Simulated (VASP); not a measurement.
Computed with HSE06 screened hybrid, VASP's PBE PAW potentials (set 64) (plane waves; VASP).

The input files of a VASP run:

### INCAR
```
! general
SYSTEM    =  CuZn35O36
PREC      =  Normal
ENCUT     =  400   ! plane-wave cut-off (eV)
LREAL     =  Auto   ! projection in real space or not
LASPH     =  .TRUE.
ISYM      =  0
NELECT    =  648.0

! electronic loop
EDIFF     =  1E-5   ! SCF stop (eV)
NELM      =  50   ! most electronic steps
NELMIN    =  4
ALGO      =  Normal
LMAXMIX   =  4   ! l cut-off of mixed one-centre charges

! smearing
ISMEAR    =  0   ! Gaussian
SIGMA     =  0.05

! functional
GGA       =  PE   ! PBE
LHFCALC   =  .TRUE.
AEXX      =  0.25
HFSCREEN  =  0.2   ! 1/Angstrom
PRECFOCK  =  Fast

! ions
ISIF      =  0

! output
LWAVE     =  .FALSE.
LCHARG    =  .FALSE.
```

File POSCAR:
```
CuZn35O36
1
    4.9323206973    -8.5430314063     0.0000000000
    4.9323206973     8.5430314063     0.0000000000
    0.0000000000     0.0000000000    10.5847754337
Zn O Cu
35 36 1
Direct
  0.2232320411   0.1105641679   0.2511421513
  0.1118593657   0.2219432630   0.0005093767
  0.2231409992   0.1105061641   0.7513455519
  0.1099070068   0.2151700551   0.5041399950
  0.2224226083   0.4426766086   0.2502239128
  0.1111575171   0.5544630479   0.0011500757
  0.2246430522   0.4454733299   0.7489166603
  0.1091252186   0.5536206151   0.5025567019
  0.2236169769   0.7768121810   0.2511517871
  0.1120605368   0.8886145828   0.0016136150
  0.2232181744   0.7769231015   0.7517025751
  0.1134146101   0.8861923320   0.5012147839
  0.5553450450   0.1114920545   0.2517445116
  0.4459216765   0.2239807980   0.9999821026
  0.5556872097   0.1122595215   0.7509791596
  0.4455737858   0.2289540801   0.5000989883
  0.5551298760   0.4450707579   0.2524154764
  0.4443675912   0.5549618331   0.9983715109
  0.5515221220   0.4480508982   0.7449329738
  0.5574007178   0.7771974036   0.2502771972
  0.4460035532   0.8889622843   0.0008693957
  0.5541733592   0.7746483918   0.7488294821
  0.4467235067   0.8906088781   0.5023387312
  0.8894162985   0.1104674888   0.2517085787
  0.7781349300   0.2223965324   0.0021435683
  0.8882740293   0.1110764970   0.7526509545
  0.7777101030   0.2219574289   0.5006578044
  0.8885513779   0.4447614996   0.2518669940
  0.7762735254   0.5545553172   0.0000661526
  0.8874081015   0.4441322362   0.7511083110
  0.7708372566   0.5540118102   0.5002332144
  0.8896187271   0.7770272773   0.2512246488
  0.7778708013   0.8878319720   0.0002157917
  0.8895548079   0.7767722149   0.7514632202
  0.7844803383   0.8898671986   0.5041547696
  0.2226005879   0.1077353938   0.4405321651
  0.1112406787   0.2204328225   0.1902491007
  0.2228187194   0.1103579696   0.9409448008
  0.1102894905   0.2202495865   0.6929751756
  0.2085435378   0.4311995841   0.4398794514
  0.1112343982   0.5542045360   0.1912162269
  0.2213435778   0.4433545958   0.9398843342
  0.1096436302   0.5547375628   0.6917808823
  0.2247090955   0.7753904102   0.4405246306
  0.1123963165   0.8878914370   0.1910906125
  0.2230681174   0.7772165016   0.9415890455
  0.1120077654   0.8879199317   0.6909866200
  0.5550526194   0.1119990983   0.4412397608
  0.4448303976   0.2219648221   0.1895150747
  0.5563958324   0.1113264203   0.9408624639
  0.4444976886   0.2225212221   0.6901630170
  0.5530157995   0.4467311473   0.4386962323
  0.4443089937   0.5551709855   0.1880185715
  0.5557342943   0.4445251188   0.9370348331
  0.4416825142   0.5574983187   0.6857539131
  0.5683743921   0.7902899311   0.4399102515
  0.4461311676   0.8887396888   0.1909678837
  0.5563684146   0.7779603182   0.9398580793
  0.4452371029   0.8899924178   0.6916703674
  0.8891893159   0.1104057238   0.4410461698
  0.7783286880   0.2219365742   0.1919393135
  0.8888713071   0.1109042308   0.9421089273
  0.7779017947   0.2218905253   0.6905555050
  0.8876700688   0.4445614481   0.4413098389
  0.7781375919   0.5553134999   0.1895565621
  0.8888922637   0.4440977476   0.9409825413
  0.7770905317   0.5552966298   0.6903463170
  0.8919651336   0.7770227374   0.4406112027
  0.7795648599   0.8887031808   0.1899602932
  0.8902389641   0.7776229991   0.9410209657
  0.7792973388   0.8891049017   0.6930407619
  0.4225221628   0.5763301575   0.4788293833
```

KPOINTS:
```
Automatic mesh
0
Gamma
1 1 1
0 0 0
```

POTCAR, in this order: Zn O Cu (PBE.64 set). Program: vasp_gam. Read from the step before: WAVECAR.

What VASP printed:

File OSZICAR:
```
       N       E                     dE             d eps       ncg     rms          rms(c)
DAV:   1    -0.407435449614E+03   -0.40744E+03   -0.23533E+01  1068   0.438E+01    0.112E+01
DAV:   2    -0.406923435459E+03    0.51201E+00   -0.14257E+01  1080   0.266E+01    0.452E+00
DAV:   3    -0.406985534650E+03   -0.62099E-01   -0.21559E+00  1164   0.863E+00    0.238E+00
DAV:   4    -0.406989214629E+03   -0.36800E-02   -0.42536E-01  1227   0.546E+00    0.130E+00
DAV:   5    -0.406994594913E+03   -0.53803E-02   -0.11144E-01  1191   0.126E+00    0.703E-01
DAV:   6    -0.406994410342E+03    0.18457E-03   -0.24508E-02  1173   0.797E-01    0.524E-01
DAV:   7    -0.406993321205E+03    0.10891E-02   -0.17092E-02  1209   0.121E+00    0.421E-01
DAV:   8    -0.406992778652E+03    0.54255E-03   -0.17190E-02  1119   0.105E+00    0.291E-01
DAV:   9    -0.406992528642E+03    0.25001E-03   -0.77811E-03  1119   0.767E-01    0.170E-01
DAV:  10    -0.406992543615E+03   -0.14973E-04   -0.29462E-03  1164   0.435E-01    0.921E-02
DAV:  11    -0.406992585348E+03   -0.41733E-04   -0.88728E-04  1119   0.228E-01    0.384E-02
DAV:  12    -0.406992621849E+03   -0.36502E-04   -0.25986E-04  1074   0.587E-02    0.278E-02
DAV:  13    -0.406992627305E+03   -0.54551E-05   -0.66104E-05   669   0.564E-02
   1 F= -.40699263E+03 E0= -.40699263E+03  d E =-.325738E-14
```

File OUTCAR:
```
------------------------ aborting loop because EDIFF is reached ----------------------------------------
  volume of cell :      892.02
      direct lattice vectors                 reciprocal lattice vectors
     4.932320697 -8.543031406  0.000000000     0.101372159 -0.058527234  0.000000000
     4.932320697  8.543031406  0.000000000     0.101372159  0.058527234  0.000000000
     0.000000000  0.000000000 10.584775434     0.000000000  0.000000000  0.094475316
  FREE ENERGIE OF THE ION-ELECTRON SYSTEM (eV)
  ---------------------------------------------------
  free  energy   TOTEN  =      -406.9926273045 eV

  energy  without entropy=     -406.9926273045  energy(sigma->0) =     -406.99262730

  exchange ACFDT corr.  =         0.00000000  see jH, gK, PRB 81, 115126
```
(Selected blocks of OUTCAR.)

OUTCAR:
```
 val. band max:        1.3473765040   @ k =   0.0000   0.0000   0.0000

 cond. band min:       2.1878077428   @ k =   0.0000   0.0000   0.0000


 Fermi energy:         1.6202764629

 k-point     1 :       0.0000    0.0000    0.0000
  band No.  band energies     occupation
      1     -19.5456      2.00000
      2     -19.2116      2.00000
      3     -19.1897      2.00000
      4     -19.1476      2.00000
      5     -19.1251      2.00000
      6     -19.1156      2.00000
      7     -19.0879      2.00000
      8     -19.0721      2.00000
      9     -19.0236      2.00000
     10     -18.9544      2.00000
     11     -18.9241      2.00000
     12     -18.9167      2.00000
     13     -18.9109      2.00000
     14     -18.9001      2.00000
     15     -18.8982      2.00000
     16     -18.8812      2.00000
     17     -18.8792      2.00000
     18     -18.8575      2.00000
     19     -18.8481      2.00000
     20     -18.8446      2.00000
     21     -18.8341      2.00000
     22     -18.7936      2.00000
     23     -18.7909      2.00000
     24     -18.7713      2.00000
     25     -18.7571      2.00000
     26     -18.7246      2.00000
     27     -18.7208      2.00000
     28     -18.7134      2.00000
     29     -18.7051      2.00000
     30     -18.6931      2.00000
     31     -18.6715      2.00000
     32     -18.6562      2.00000
     33     -18.5581      2.00000
     34     -18.4888      2.00000
     35     -18.1817      2.00000
     36     -18.0897      2.00000
     37      -7.0335      2.00000
     38      -7.0305      2.00000
     39      -7.0299      2.00000
     40      -7.0130      2.00000
     41      -7.0100      2.00000
     42      -7.0099      2.00000
     43      -7.0027      2.00000
     44      -6.9782      2.00000
     45      -6.9780      2.00000
     46      -6.9658      2.00000
     47      -6.9626      2.00000
     48      -6.9547      2.00000
     49      -6.9316      2.00000
     50      -6.9291      2.00000
     51      -6.9205      2.00000
...
```

The cell is charged, with a uniform compensating background. The supercell is sampled at Γ alone, which is coarse: total energies, pressure and levels can be off, energies of defects by several tenths of an eV.

The cell is a supercell with a defect, built from ZnO (wurtzite): Cu_Zn, charge -1. The cell's shape comes from a PBE relaxation. The run is not spin-polarised, so no state with unpaired spins was tried.
